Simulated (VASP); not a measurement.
Data:

```
Hg2MnTe3
1.0
    4.55961     0.00000     0.00000
   -2.27981     3.94874     0.00000
    0.00000     0.00000    10.98394
Mn Hg Te
1 2 3
Direct
  0.33333   0.66667   0.66151
  0.00000   0.00000   0.99578
  0.66667   0.33333   0.33977
  0.00000   0.00000   0.25086
  0.66667   0.33333   0.59757
  0.33333   0.66667   0.90449
```

Method: PBEsol GGA, VASP's PBE PAW potentials (set 64) (plane waves; VASP). Settings: 400 eV cut-off, Gaussian smearing of 0.050 eV, potentials Mn_pv Hg Te.

The run has a spin-polarised start. Other spin orders were not tried in this run.

Give the spin-up energies of bands 21 to 34 at the high-symmetry points, in eV from the Fermi level.

```json
[
 {"band": "21", "Γ": "-3.23", "M": "-3.76", "K": "-3.85", "A": "-3.23", "L": "-3.72", "H": "-3.65"},
 {"band": "22", "Γ": "-3.23", "M": "-3.33", "K": "-3.63", "A": "-3.23", "L": "-3.46", "H": "-3.63"},
 {"band": "23", "Γ": "-3.02", "M": "-3.22", "K": "-3.25", "A": "-2.02", "L": "-3.23", "H": "-3.24"},
 {"band": "24", "Γ": "-0.96", "M": "-3.10", "K": "-3.05", "A": "-1.88", "L": "-3.06", "H": "-3.10"},
 {"band": "25", "Γ": "-0.96", "M": "-2.38", "K": "-2.96", "A": "-1.08", "L": "-2.47", "H": "-2.85"},
 {"band": "26", "Γ": "-0.74", "M": "-2.32", "K": "-2.91", "A": "-1.08", "L": "-2.34", "H": "-2.69"},
 {"band": "27", "Γ": "-0.74", "M": "-1.98", "K": "-2.65", "A": "-0.50", "L": "-2.14", "H": "-2.56"},
 {"band": "28", "Γ": "-0.52", "M": "-1.62", "K": "-1.74", "A": "-0.50", "L": "-2.00", "H": "-2.06"},
 {"band": "29", "Γ": "0.05", "M": "-1.55", "K": "-1.57", "A": "-0.07", "L": "-0.97", "H": "-1.80"},
 {"band": "30", "Γ": "0.08", "M": "-1.21", "K": "-1.32", "A": "-0.07", "L": "-0.86", "H": "-1.56"},
 {"band": "31", "Γ": "0.08", "M": "1.57", "K": "1.96", "A": "0.54", "L": "0.72", "H": "2.38"},
 {"band": "32", "Γ": "0.68", "M": "1.66", "K": "1.97", "A": "0.77", "L": "1.97", "H": "2.45"},
 {"band": "33", "Γ": "1.67", "M": "2.14", "K": "3.10", "A": "1.80", "L": "2.44", "H": "4.08"},
 {"band": "34", "Γ": "4.04", "M": "2.89", "K": "4.32", "A": "3.87", "L": "3.01", "H": "4.22"}
]
```

Give the spin-down energies of bands 21 to 34 at the high-symmetry points, in eV from the Fermi level.

```
band      Γ      M      K      A      L      H
----  -----  -----  -----  -----  -----  -----
21    -1.13  -2.58  -3.25  -1.79  -2.69  -3.03
22    -1.03  -2.36  -3.10  -1.01  -2.49  -2.76
23    -1.03  -2.17  -2.11  -1.01  -2.16  -2.36
24    -0.54  -1.96  -2.01  -0.56  -1.58  -2.25
25    -0.54  -1.55  -1.80  -0.56  -1.43  -2.22
26    -0.36   0.45   0.35   0.07   0.27   0.31
27     0.67   0.60   0.58   0.64   0.58   0.69
28     0.87   0.79   0.62   0.88   0.81   0.85
29     0.87   0.82   1.08   0.88   1.02   0.97
30     1.83   1.22   1.14   1.75   1.25   1.12
31     2.24   1.83   2.40   2.20   1.47   2.64
32     2.24   2.05   2.46   2.20   2.05   2.66
33     2.60   2.65   3.47   2.77   3.08   4.31
34     4.21   3.87   4.43   4.08   3.42   4.42
```

It has no gap at this level: it comes out as a metal or semimetal.

The structure comes from a computed database's MnHg2Te3 entry (P3m1); how it stands against other phases isn't given here. It was relaxed first.
